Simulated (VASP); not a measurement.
Input:

```
PbSe
1.0
    0.00000     3.09083     3.09083
    3.09083     0.00000     3.09083
    3.09083     3.09083     0.00000
Pb Se
1 1
Direct
  0.99531   0.00553   0.99731
  0.50469   0.49447   0.50269
```

The numbers are results of PBE GGA, VASP's PBE PAW potentials (set 64) (plane waves; VASP 6.6.1), not measurements. Settings: 300 eV cut-off, 7×7×7 Γ-centred mesh, Gaussian smearing of 0.050 eV, potentials Pb_d Se.

Problem. Estimate the energy per atom (σ→0).

Solution. 
| Property | Value |
|---|---|
| energy per atom (σ→0) | -4.097 eV/atom |

The absolute energy has meaning only against runs of the same code, potentials and settings.

The structure comes from a computed database's PbSe entry; how it stands against other phases isn't given here. The cell was not relaxed at this level, atoms are displaced from their ideal sites.
